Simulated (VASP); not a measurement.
A cell of Be (hcp) near equilibrium:

```
CELL_PARAMETERS angstrom
      1.13335    -1.96302     0.00000
      1.13335     1.96302     0.00000
      0.00000     0.00000     3.55749
ATOMIC_POSITIONS crystal
  Be 0.33333 0.66667 0.25000
  Be 0.66667 0.33333 0.75000
```

Calculation: PBE GGA, VASP's PBE PAW potentials (set 64) (plane waves; VASP 6.6.1).

| run | ΔE (meV/atom) | σxx | σyy | σzz | largest shear component, with its sign (GPa) | largest force (eV/Å) |
|---|---|---|---|---|---|---|
| as it is | 0.0 | -0.90 | -0.90 | 1.90 | 0.00 | 0.000 |
| after one change | 1.1 | 4.20 | -0.48 | 1.94 | 0.00 | 0.037 |
Stress is in GPa, positive when the cell is compressed.

**Question.** Name the change that produced these shifts.
A. uniaxial strain of -1.5 % along x
B. isotropic strain of +0.5 %
C. isotropic strain of +1.0 %
D. atom 1 (Be) moved by -0.025 Å along y

**Answer.** A, uniaxial strain of -1.5 % along x

The compound is Be in the hcp structure.
